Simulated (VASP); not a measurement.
# Y2CBr2 (R-3m) in VASP: a series of runs

The runs below take Y2CBr2 through single point, with PBE.

All numbers are computed with VASP 6.6.1; they aren't measurements. Logs are shortened: lines on timing, memory, paths and dates and some standing lists are left out, and cuts for length are marked.

**1. The cell of the first run**

Symmetry: R-3m, No. 166, trigonal system. The conventional cell has a = 3.770 Å, b = 3.770 Å, c = 32.143 Å, α = 90.00°, β = 90.00°, γ = 120.00°. Within 3.5 Å of Y (site symmetry 3m) lie 3 C at 2.55 Å and 3 Br at 2.91 Å and 3 Y at 3.44 Å. Within 3.4 Å of C (site symmetry -3m) lie 6 Y at 2.55 Å. Br (site symmetry 3m) has 3 Y at 2.91 Å and 6 Br at 3.77 Å and 3 C at 3.92 Å within 4.0 Å.

**2. Single point, PBE**

The input, INCAR:

```
PREC = Accurate
ENCUT = 520
EDIFF = 1E-6
ISMEAR = 0
SIGMA = 0.03
LREAL = F
LASPH = T
NELM = 80
ALGO = Normal
ISIF = 2
LWAVE = F
LCHARG = T
GGA = PE
LELF = T
LVHAR = T
NBANDS = 28
```

The input, KPOINTS:

```
Automatic mesh
0
Gamma
  6 6 6
```

The input, POSCAR:

```
Y2CBr2
1.0
    1.8847858074      1.0881815933     10.7144628638
   -1.8847858074      1.0881815933     10.7144628638
    0.0000000000     -2.1763631865     10.7144628638
Y C Br
2 1 2
Direct
    0.1252128648      0.1252128648      0.1252128648
    0.8747871352      0.8747871352      0.8747871352
    0.5000000000      0.5000000000      0.5000000000
    0.7317553616      0.7317553616      0.7317553616
    0.2682446384      0.2682446384      0.2682446384
```

Potentials or basis: VASP PAW PBE potentials, release 64 (Y_sv, C, Br).

On the command line:

```
> cat potpaw_PBE.64/Y_sv/POTCAR potpaw_PBE.64/C/POTCAR potpaw_PBE.64/Br/POTCAR > POTCAR
> mpirun -np 1 vasp_std > vasp.out
```

OUTCAR:

```text
PREC = Accurate
   ENCUT = 520
   EDIFF = 1E-6
   ISMEAR = 0
   LREAL = F
   LASPH = T
   NELM = 80
   ISIF = 2
   GGA = PE

 ion  position               nearest neighbor table
   1  0.125  0.125  0.125-   3 2.55   3 2.55   3 2.55   4 2.91   4 2.91   4 2.91   2 3.44   2 3.44
                             2 3.44
   2  0.875  0.875  0.875-   3 2.55   3 2.55   3 2.55   5 2.91   5 2.91   5 2.91   1 3.44   1 3.44
                             1 3.44
   3  0.500  0.500  0.500-   1 2.55   1 2.55   2 2.55   2 2.55   1 2.55   2 2.55
   4  0.732  0.732  0.732-   1 2.91   1 2.91   1 2.91
   5  0.268  0.268  0.268-   2 2.91   2 2.91   2 2.91

  LATTYP: Found a trigonal (rhomboedric) cell.
 ALAT       =    10.9332644338
 COS(alpha) =     0.9405633536

  Lattice vectors:

 A1 = (   1.8847858074,   1.0881815933,  10.7144628638)
 A2 = (  -1.8847858074,   1.0881815933,  10.7144628638)
 A3 = (   0.0000000000,  -2.1763631865,  10.7144628638)

Analysis of symmetry for initial positions (statically):
=====================================================================
 Subroutine PRICEL returns:
 Original cell was already a primitive cell.

 Routine SETGRP: Setting up the symmetry group for a
 trigonal (rhombohedral) supercell.

 Subroutine GETGRP returns: Found 12 space group operations
 (whereof 12 operations were pure point group operations)
 out of a pool of 12 trial point group operations.

The static configuration has the point symmetry D_3d.

Analysis of symmetry for dynamics (positions and initial velocities):
=====================================================================
 Subroutine PRICEL returns:
 Original cell was already a primitive cell.

 Routine SETGRP: Setting up the symmetry group for a
 trigonal (rhombohedral) supercell.

 Subroutine GETGRP returns: Found 12 space group operations
 (whereof 12 operations were pure point group operations)
 out of a pool of 12 trial point group operations.

The dynamic configuration has the point symmetry D_3d.

 Subroutine INISYM returns: Found 12 space group operations
 (whereof 12 operations are pure point group operations),
 and found     1 'primitive' translations

----------------------------------------------------------------------------------------

                                     Primitive cell

  volume of cell :     131.8515

  direct lattice vectors                    reciprocal lattice vectors
     1.884785807  1.088181593 10.714462864     0.265282133  0.153160711  0.031110597
    -1.884785807  1.088181593 10.714462864    -0.265282133  0.153160711  0.031110597
     0.000000000 -2.176363187 10.714462864     0.000000000 -0.306321422  0.031110597

  length of vectors
    10.933264434 10.933264434 10.933264434     0.307897195  0.307897195  0.307897195

  position of ions in fractional coordinates (direct lattice)
     0.125212865  0.125212865  0.125212865
     0.874787135  0.874787135  0.874787135
     0.500000000  0.500000000  0.500000000
     0.731755362  0.731755362  0.731755362
     0.268244638  0.268244638  0.268244638

  ion indices of the primitive-cell ions
   primitive index   ion index
                 1           1
                 2           2
                 3           3
                 4           4
                 5           5

----------------------------------------------------------------------------------------

 KPOINTS: Automatic mesh

Automatic generation of k-mesh.
 Grid dimensions read from file:
 generate k-points for:    6    6    6

 Generating k-lattice:

  Cartesian coordinates                     Fractional coordinates (reciprocal lattice)
     0.044213689  0.025526785  0.005185099     0.166666667  0.000000000  0.000000000
    -0.044213689  0.025526785  0.005185099     0.000000000  0.166666667  0.000000000
     0.000000000 -0.051053570  0.005185099     0.000000000  0.000000000  0.166666667

  Length of vectors
     0.051316199  0.051316199  0.051316199

  Shift w.r.t. Gamma in fractional coordinates (k-lattice)
     0.000000000  0.000000000  0.000000000

 Subroutine IBZKPT returns following result:
 ===========================================

 Found     32 irreducible k-points:

 Following reciprocal coordinates:
            Coordinates               Weight
  0.000000  0.000000  0.000000      1.000000
  0.166667 -0.000000  0.000000      6.000000
  0.333333 -0.000000 -0.000000      6.000000
  0.500000 -0.000000 -0.000000      3.000000
  0.166667  0.166667  0.000000      6.000000
  0.333333  0.166667 -0.000000     12.000000
[... 16 lines left out ...]
  0.500000  0.500000  0.166667      6.000000
 -0.333333  0.500000  0.166667     12.000000
 [... further k-points ...]
   k-points           NKPTS =     32   k-points in BZ     NKDIM =     32   number of bands    NBANDS=     28
   number of dos      NEDOS =    301   number of ions     NIONS =      5
   total plane-waves  NPLWV = 592704
   dimension x,y,z NGX =    84 NGY =   84 NGZ =   84
   dimension x,y,z NGXF=   168 NGYF=  168 NGZF=  168
   ions per type =               2   1   2
   NGX,Y,Z   is equivalent  to a cutoff of  12.77, 12.77, 12.77 a.u.
   NGXF,Y,Z  is equivalent  to a cutoff of  25.55, 25.55, 25.55 a.u.
 SYSTEM =  unknown system
   PREC   = accura    normal or accurate (medium, high low for compatibility)
   ISTART =      0    job   : 0-new  1-cont  2-samecut
   ICHARG =      2    charge: 1-file 2-atom 10-const
   ISPIN  =      1    spin polarized calculation?
   LNONCOLLINEAR =      F non collinear calculations
   LSORBIT =      F    spin-orbit coupling
   LASPH  =      T    aspherical Exc in radial PAW
   ENCUT  =  520.0 eV  38.22 Ry    6.18 a.u.  20.33 20.33 20.33*2*pi/ulx,y,z
   NELM   =     80;   NELMIN=  2; NELMDL= -5     # of ELM steps
   EDIFF  = 0.1E-05   stopping-criterion for ELM
   LREAL  =      F    real-space projection
   EDIFFG = 0.1E-04   stopping-criterion for IOM
   NSW    =      0    number of steps for IOM
   IBRION =     -1    ionic relax: 0-MD 1-quasi-New 2-CG
   NFREE  =      0    steps in history (QN), initial steepest desc. (CG)
   ISIF   =      2    stress and relaxation
   ISYM   =      2    0-nonsym 1-usesym 2-fastsym
   POTIM  = 0.5000    time-step for ionic-motion
   TEBEG  =    0.0;   TEEND  =   0.0 temperature during run
   PSTRESS=    0.0 pullay stress
   NELECT =      40.0000    total number of electrons
   NUPDOWN=      -1.0000    fix difference up-down
   EMIN   =  10.00;   EMAX   =-10.00  energy-range for DOS
   EFERMI =   0.00;   METHOD = LEGACY
   ISMEAR =     0;   SIGMA  =   0.03  broadening in eV -4-tet -1-fermi 0-gaus
   EFERMI_NEDOS =   21; number of points for ismear=-14 and -15
   IALGO  =     38    algorithm
   IMIX   =      4    mixing-type and parameters
     AMIX     =   0.40;   BMIX     =  1.00
     AMIX_MAG =   1.60;   BMIX_MAG =  1.00
  volume/ion in A,a.u.               =      26.37       177.96
  Fermi-wavevector in a.u.,A,eV,Ry     =   1.100018  2.078733 16.463590  1.210040
  Thomas-Fermi vector in A             =   2.236422
   LORBIT       =      0    0 simple, 1 ext, 2 COOP (PROOUT), +10 PAW based schemes
   GGA     = PE    functional components
   LHFCALC =     F    Hartree Fock is set to
   AEXX    =    0.0000 exact exchange contribution
   IVDW    =     0    specifies the selected vdW correction
   LEPSILON=     F    determine dielectric tensor
   LRPA    =     F    only Hartree local field effects (RPA)
 non-spin polarized calculation
 Gauss-broadening in eV      SIGMA  =   0.03
  energy-cutoff  :      520.00
  volume of cell :      131.85
 maximum number of plane-waves:      3565
 NGX is ok and might be reduce to    84
   NGX = 41   NGY = 41   NGZ = 41

 number of electron      40.0000000 magnetization

 Free energy of the ion-electron system (eV)
  ---------------------------------------------------
  ext. energy  EPLUGINS =         0.00000000
  ---------------------------------------------------
  free energy    TOTEN  =       -32.02896513 eV

  energy without entropy =      -32.02896513  energy(sigma->0) =      -32.02896513

 E-fermi :   1.8418     XC(G=0):  -8.7765

 val. band max:        1.6327678163   @ k =   0.0000   0.0000   0.0000
 cond. band min:       2.5204176408   @ k =   0.5000  -0.0000  -0.0000
 fundamental gap:      0.8876498246
 Fermi energy:         1.8417526296

 k-point     1 :       0.0000    0.0000    0.0000
  band No.  band energies     occupation
      1     -39.7467      2.00000
      2     -39.6917      2.00000
      3     -20.0436      2.00000
      4     -19.6491      2.00000
      5     -19.6271      2.00000
      6     -19.6271      2.00000
[... 20 lines left out ...]
     27       6.3064      0.00000
     28       6.4390      0.00000

 k-point     2 :       0.1667   -0.0000    0.0000
  band No.  band energies     occupation
      1     -39.7371      2.00000
      2     -39.6886      2.00000
      3     -20.0084      2.00000
      4     -19.7645      2.00000
      5     -19.6566      2.00000
      6     -19.6448      2.00000
[... 20 lines left out ...]
     27       6.7666      0.00000
     28       6.9147      0.00000

 k-point     3 :       0.3333   -0.0000   -0.0000
  band No.  band energies     occupation
      1     -39.7159      2.00000
      2     -39.6842      2.00000
      3     -19.9817      2.00000
      4     -19.9252      2.00000
      5     -19.7495      2.00000
      6     -19.7092      2.00000
[... 20 lines left out ...]
     27       7.5318      0.00000
     28       7.7692      0.00000

 k-point     4 :       0.5000   -0.0000   -0.0000
  band No.  band energies     occupation
      1     -39.7027      2.00000
      2     -39.6846      2.00000
      3     -20.0469      2.00000
      4     -19.9664      2.00000
      5     -19.7350      2.00000
      6     -19.7338      2.00000
[... 20 lines left out ...]
     27       7.2743      0.00000
     28       7.4501      0.00000

 k-point     5 :       0.1667    0.1667    0.0000
  band No.  band energies     occupation
      1     -39.7371      2.00000
      2     -39.6886      2.00000
      3     -20.0084      2.00000
      4     -19.7645      2.00000
      5     -19.6566      2.00000
      6     -19.6448      2.00000
[... 20 lines left out ...]
     27       6.7073      0.00000
     28       6.8973      0.00000

 k-point     6 :       0.3333    0.1667   -0.0000
  band No.  band energies     occupation
      1     -39.7216      2.00000
      2     -39.6849      2.00000
      3     -19.9693      2.00000
      4     -19.8673      2.00000
      5     -19.7750      2.00000
      6     -19.6675      2.00000
[... 463 lines left out ...]
      5     -19.8045      2.00000
      6     -19.7165      2.00000
[... 20 lines left out ...]
     27       7.6454      0.00000
     28       7.8672      0.00000

 k-point    22 :      -0.1667    0.3333    0.1667
  band No.  band energies     occupation
      1     -39.7028      2.00000
      2     -39.6846      2.00000
      3     -19.9974      2.00000
      4     -19.9423      2.00000
      5     -19.8045      2.00000
      6     -19.7165      2.00000
[... 20 lines left out ...]
     27       7.7320      0.00000
     28       7.9620      0.00000

 k-point    23 :       0.5000    0.5000    0.1667
  band No.  band energies     occupation
      1     -39.7159      2.00000
      2     -39.6842      2.00000
      3     -19.9817      2.00000
      4     -19.9252      2.00000
      5     -19.7495      2.00000
      6     -19.7092      2.00000
[... 20 lines left out ...]
     27       7.5480      0.00000
     28       7.6421      0.00000

 k-point    24 :      -0.3333    0.5000    0.1667
  band No.  band energies     occupation
      1     -39.7028      2.00000
      2     -39.6846      2.00000
      3     -19.9974      2.00000
      4     -19.9423      2.00000
      5     -19.8045      2.00000
      6     -19.7165      2.00000
[... 20 lines left out ...]
     27       7.5655      0.00000
     28       7.8864      0.00000

 [... further k-points ...]

------------------------ aborting loop because EDIFF is reached ----------------------------------------

  FORCE on cell =-STRESS in cart. coord.  units (eV):
  Direction    XX          YY          ZZ          XY          YZ          ZX
  --------------------------------------------------------------------------------------
  -------------------------------------------------------------------------------------
  Total       -0.0278598     -0.0278598     -0.0185118      0.0000000     -0.0000000      0.0000000
  in kB       -0.3385355     -0.3385355     -0.2249436      0.0000000     -0.0000000      0.0000000
  external PRESSURE =      -0.3006715 kB  Pullay stress =       0.0000000 kB

 VOLUME and BASIS-vectors are now :
 -----------------------------------------------------------------------------
  energy-cutoff  :      520.00
  volume of cell :      131.85
      direct lattice vectors                 reciprocal lattice vectors
     1.884785807  1.088181593 10.714462864     0.265282133  0.153160711  0.031110597
    -1.884785807  1.088181593 10.714462864    -0.265282133  0.153160711  0.031110597
     0.000000000 -2.176363187 10.714462864     0.000000000 -0.306321422  0.031110597

 POSITION                                       TOTAL-FORCE (eV/Angst)
 -----------------------------------------------------------------------------------
      0.00000      0.00000      4.02477        -0.000000      0.000000      0.000579
      0.00000      0.00000     28.11862        -0.000000     -0.000000     -0.000579
      0.00000      0.00000     16.07169         0.000000      0.000000     -0.000000
      0.00000      0.00000     23.52110        -0.000000      0.000000      0.003708
      0.00000      0.00000      8.62229        -0.000000     -0.000000     -0.003708
 -----------------------------------------------------------------------------------
    total drift:                               -0.000000      0.000000      0.000000

  FREE ENERGIE OF THE ION-ELECTRON SYSTEM (eV)
  ---------------------------------------------------
  free  energy   TOTEN  =       -32.0289651317 eV

  energy  without entropy=      -32.0289651317  energy(sigma->0) =      -32.02896513
```

It took 29 min on 1 thread of Intel Xeon Platinum 8375C at 2.90GHz (Ice Lake), shared host; peak memory 1.2 GiB.

What came out:

```yaml
Free_energy: -32.0290 eV
Pressure: 0.0 GPa
Largest_force: 0.004 eV/Å
Band_gap_on_the_k_mesh: 0.89 eV (least direct gap 0.94 eV)
```

Forces in eV/Å, atoms in the order of the input:
```
Y    0.000  0.000  0.001
Y    0.000  0.000 -0.001
C    0.000  0.000  0.000
Br   0.000  0.000  0.004
Br   0.000  0.000 -0.004
```

[end of part 1 of 2]
